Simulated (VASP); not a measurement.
Method: PBE GGA, VASP's PBE PAW potentials (set 64) (plane waves; VASP).

The input files of a VASP run:

**INCAR**
```
LREAL=.FALSE.
NSW=1   ! most ionic steps
ISMEAR=0   ! Gaussian
LCHARG=.FALSE.
ALGO=Normal   ! blocked Davidson
EDIFF=1E-8   ! SCF stop (eV)
IBRION=8
SIGMA=0.136
SYSTEM=ZrSe2
LASPH=.TRUE.   ! aspherical one-centre terms
LMAXMIX=4   ! l cut-off of mixed one-centre charges
GGA=PE
PREC=Accurate
ISIF=2   ! forces and stress, cell fixed
LEPSILON=.TRUE.
LWAVE=.FALSE.
ENCUT=300
NELM=100   ! most electronic steps
```

### POSCAR
```
ZrSe2
1.0
  3.7367330000   0.0000000000   0.0000000000
 -1.8683670000   3.2361060000   0.0000000000
  0.0000000000   0.0000000000  17.0998700000
Zr Se
1 2
Cart
  0.0000000000   0.0000000000   8.5499350000
 -0.0000022017   2.1574050787  10.0998672168
  1.8683682017   1.0787009213   7.0000027832
```

**KPOINTS**
```
Automatic mesh
0
Gamma
7 7 1
0 0 0
```

POTCAR, in this order: Zr_sv Se (PBE.64 set). Program: vasp_std.

The resulting files:

File OUTCAR:
```


 HEAD OF MICROSCOPIC STATIC DIELECTRIC TENSOR (INDEPENDENT PARTICLE, excluding Hartree and local field effects)
 ------------------------------------------------------
           8.767760    -0.000001    -0.000000
          -0.000001     8.767761     0.000000
          -0.000000     0.000000     3.492574
 ------------------------------------------------------

 MACROSCOPIC STATIC DIELECTRIC TENSOR (including local field effects in DFT)
 ------------------------------------------------------
           8.440860    -0.000001     0.000000
          -0.000001     8.440862     0.000000
          -0.000000     0.000000     1.437167
 ------------------------------------------------------

 PIEZOELECTRIC TENSOR (including local field effects)  for field in x, y, z        (e  Angst)
          XX          YY          ZZ          XY          YZ          ZX
  --------------------------------------------------------------------------------
  x     0.00000     0.00000     0.00000     0.00000     0.00000     0.00000
  y     0.00000     0.00000     0.00000     0.00000     0.00000     0.00000
  z     0.00000     0.00000     0.00000     0.00000     0.00000     0.00000

 PIEZOELECTRIC TENSOR (including local field effects)  for field in x, y, z        (C/m^2)
          XX          YY          ZZ          XY          YZ          ZX
  --------------------------------------------------------------------------------
  x     0.00000     0.00000     0.00000     0.00000     0.00000     0.00000
  y     0.00000     0.00000     0.00000     0.00000     0.00000     0.00000
  z     0.00000     0.00000     0.00000     0.00000     0.00000     0.00000

 BORN EFFECTIVE CHARGES (including local field effects) (in |e|, cummulative output)
 ---------------------------------------------------------------------------------
 ion    1
    1     9.19906    -0.00000     0.00000
    2    -0.00000     9.19907     0.00000
    3     0.00000    -0.00000     0.48871
 ion    2
    1    -4.59953     0.00000    -0.00000
    2     0.00000    -4.59953     0.00000
    3    -0.00000     0.00000    -0.24435
 ion    3
    1    -4.59953     0.00000     0.00000
    2     0.00000    -4.59953     0.00000
    3    -0.00000     0.00000    -0.24435

   1 f  =    7.888056 THz    49.562120 2PiTHz  263.117240 cm-1    32.622365 meV

   2 f  =    5.816719 THz    36.547524 2PiTHz  194.024862 cm-1    24.056006 meV

   3 f  =    4.590749 THz    28.844529 2PiTHz  153.130916 cm-1    18.985805 meV

   4 f  =    4.590749 THz    28.844524 2PiTHz  153.130888 cm-1    18.985802 meV

   5 f  =    3.566714 THz    22.410326 2PiTHz  118.972776 cm-1    14.750738 meV

   6 f  =    3.566713 THz    22.410322 2PiTHz  118.972754 cm-1    14.750735 meV

   7 f/i=    0.002732 THz     0.017165 2PiTHz    0.091125 cm-1     0.011298 meV

   8 f/i=    0.040461 THz     0.254222 2PiTHz    1.349623 cm-1     0.167332 meV

   9 f/i=    0.040461 THz     0.254222 2PiTHz    1.349623 cm-1     0.167332 meV

 MACROSCOPIC STATIC DIELECTRIC TENSOR IONIC CONTRIBUTION
 ------------------------------------------------------
          24.563667    -0.000004     0.000000
          -0.000004    24.563671    -0.000000
           0.000000    -0.000000     0.014199
 ------------------------------------------------------

 ELASTIC MODULI CONTR FROM IONIC RELAXATION (kBar)
 Direction    XX          YY          ZZ          XY          YZ          ZX
 --------------------------------------------------------------------------------
 XX        -186.8330   -102.6930   -233.4992      0.0000    106.1974     -0.0000
 YY        -102.6930   -186.8331   -233.4992      0.0000   -106.1975      0.0000
 ZZ        -233.4992   -233.4992   -376.6284      0.0000      0.0000     -0.0000
 XY           0.0000      0.0000      0.0000    -42.0700      0.0000     97.7127
 YZ         106.1974   -106.1975      0.0000      0.0000   -268.0745      0.0000
 ZX          -0.0000      0.0000     -0.0000     97.7127      0.0000   -226.9495
 --------------------------------------------------------------------------------

 PIEZOELECTRIC TENSOR IONIC CONTR  for field in x, y, z        (C/m^2)
          XX          YY          ZZ          XY          YZ          ZX
  --------------------------------------------------------------------------------
  x     0.00000    -0.00000     0.00000     0.00000    -0.00000    -0.00000
  y     0.00000     0.00000     0.00000    -0.00000     0.00000     0.00000
  z    -0.00000     0.00000    -0.00000    -0.00000     0.00000     0.00000
```
(Selected blocks of OUTCAR.)

At this cut-off the stress carries a Pulay error, which pulls relaxed volumes low. The cell holds a wide vacuum, so values per volume refer to the whole cell. The dielectric response may not be converged in the k-mesh; for small gaps it tends to come out too large.

The cell is a sheet with vacuum, built from a generated structure.
